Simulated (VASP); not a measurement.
OSZICAR of a VASP run on MgSe (rock salt):

**OSZICAR**
```
       N       E                     dE             d eps       ncg     rms          rms(c)
DAV:   1     0.247598386370E+02    0.24760E+02   -0.38438E+03   584   0.816E+02
DAV:   2    -0.631203858625E+01   -0.31072E+02   -0.29181E+02   784   0.106E+02
DAV:   3    -0.698745454746E+01   -0.67542E+00   -0.67542E+00   704   0.224E+01
DAV:   4    -0.698887416895E+01   -0.14196E-02   -0.14196E-02   856   0.114E+00
DAV:   5    -0.698887591064E+01   -0.17417E-05   -0.17419E-05   744   0.288E-02    0.364E+00
DAV:   6    -0.678715147192E+01    0.20172E+00   -0.34873E-01   592   0.309E+00    0.245E+00
DAV:   7    -0.674720610583E+01    0.39945E-01   -0.20438E-01   680   0.248E+00    0.107E+00
DAV:   8    -0.674733933115E+01   -0.13323E-03   -0.57881E-03   656   0.583E-01    0.192E-01
DAV:   9    -0.674733106072E+01    0.82704E-05   -0.65095E-05   848   0.730E-02    0.101E-01
DAV:  10    -0.674734338253E+01   -0.12322E-04   -0.47742E-05   704   0.474E-02    0.342E-02
DAV:  11    -0.674734044040E+01    0.29421E-05   -0.13047E-05   648   0.189E-02    0.802E-03
DAV:  12    -0.674734063867E+01   -0.19827E-06   -0.84458E-07   408   0.593E-03
   1 F= 0.21343264E+01 E0= 0.21343264E+01  d E =0.213433E+01
       N       E                     dE             d eps       ncg     rms          rms(c)
DAV:   1    -0.563141601098E+01    0.11159E+01   -0.24132E+01   728   0.350E+01    0.797E+00
DAV:   2    -0.483849046056E+01    0.79293E+00   -0.12246E+00   608   0.707E+00    0.249E+00
DAV:   3    -0.464304346142E+01    0.19545E+00   -0.70198E-01   576   0.485E+00    0.202E+00
DAV:   4    -0.464234359991E+01    0.69986E-03   -0.75784E-03   608   0.803E-01    0.164E-01
DAV:   5    -0.464123465568E+01    0.11089E-02   -0.49341E-03   600   0.399E-01    0.518E-02
DAV:   6    -0.464120620281E+01    0.28453E-04   -0.51731E-05   672   0.782E-02    0.569E-02
DAV:   7    -0.464120575642E+01    0.44639E-06   -0.15262E-06   616   0.975E-03
   2 F= 0.24685520E+01 E0= 0.24685520E+01  d E =0.334226E+00
       N       E                     dE             d eps       ncg     rms          rms(c)
DAV:   1    -0.666319793533E+01   -0.20220E+01   -0.95676E+00   648   0.192E+01    0.386E+00
DAV:   2    -0.631001751065E+01    0.35318E+00   -0.65687E-01   576   0.509E+00    0.156E+00
DAV:   3    -0.623243582203E+01    0.77582E-01   -0.34368E-01   584   0.326E+00    0.718E-01
DAV:   4    -0.623218291650E+01    0.25291E-03   -0.17300E-03   608   0.387E-01    0.568E-01
DAV:   5    -0.623176877770E+01    0.41414E-03   -0.84009E-04   680   0.268E-01    0.458E-02
DAV:   6    -0.623176045998E+01    0.83177E-05   -0.12678E-05   672   0.320E-02    0.337E-02
DAV:   7    -0.623176056732E+01   -0.10734E-06   -0.26751E-06   576   0.104E-02
   3 F= 0.20180766E+01 E0= 0.20180766E+01  d E =-.116250E+00
       N       E                     dE             d eps       ncg     rms          rms(c)
DAV:   1    -0.620640557838E+01    0.25355E-01   -0.45553E-03   648   0.438E-01    0.883E-02
DAV:   2    -0.620624333377E+01    0.16224E-03   -0.29681E-04   600   0.107E-01    0.319E-02
DAV:   3    -0.620620920976E+01    0.34124E-04   -0.15478E-04   568   0.693E-02    0.206E-02
DAV:   4    -0.620620941399E+01   -0.20422E-06   -0.99330E-07   568   0.894E-03
   4 F= 0.20178273E+01 E0= 0.20178273E+01  d E =-.116499E+00
```

Question: Which electronic solver shows in the log?

Answer: It is blocked Davidson (ALGO = Normal, or the opening steps of other solvers). The INCAR had ALGO = Normal.

Question: Can the final energy be trusted as converged?

Answer: The calculation finished and met its thresholds. It stopped with EDIFF = 1E-6, NELM = 100, NSW = 40 and EDIFFG = -0.02 after 4 ionic steps (PBE GGA, plane waves, VASP's PBE PAW potentials (set 64)). Energy and stress use the plane-wave basis of the starting cell.

The compound is MgSe in the rock salt structure. This run relaxes it under an external pressure of 45 GPa. Symmetry was kept, so distortions that lower it aren't found.
